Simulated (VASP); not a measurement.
Data:

```xyz
3
Lattice="0.0000 3.2989 3.2989 3.2989 0.0000 3.2989 3.2989 3.2989 0.0000" Properties=species:S:1:pos:R:3 pbc="T T T"
Mg     1.6494     1.6494     1.6494
Mg     4.9483     4.9483     4.9483
Ge     3.2989     3.2989     0.0000
```

Level of theory: RPBE GGA, VASP's PBE PAW potentials (set 64) (plane waves; VASP). Numerical set-up: 520 eV cut-off, 6×6×6 Γ-centred mesh, Gaussian smearing of 0.050 eV, potentials Mg Ge_d.

Question: Give the stress tensor in GPa (positive for a compressed cell).

Answer: 
```
-2.43   0.00   0.00
 0.00  -2.43   0.00
 0.00   0.00  -2.43
```
The pressure is its mean diagonal, -2.43 GPa.

The compound is Mg2Ge in the antifluorite structure. This cell is one point of a volume scan, at 1.06 of the reference volume.
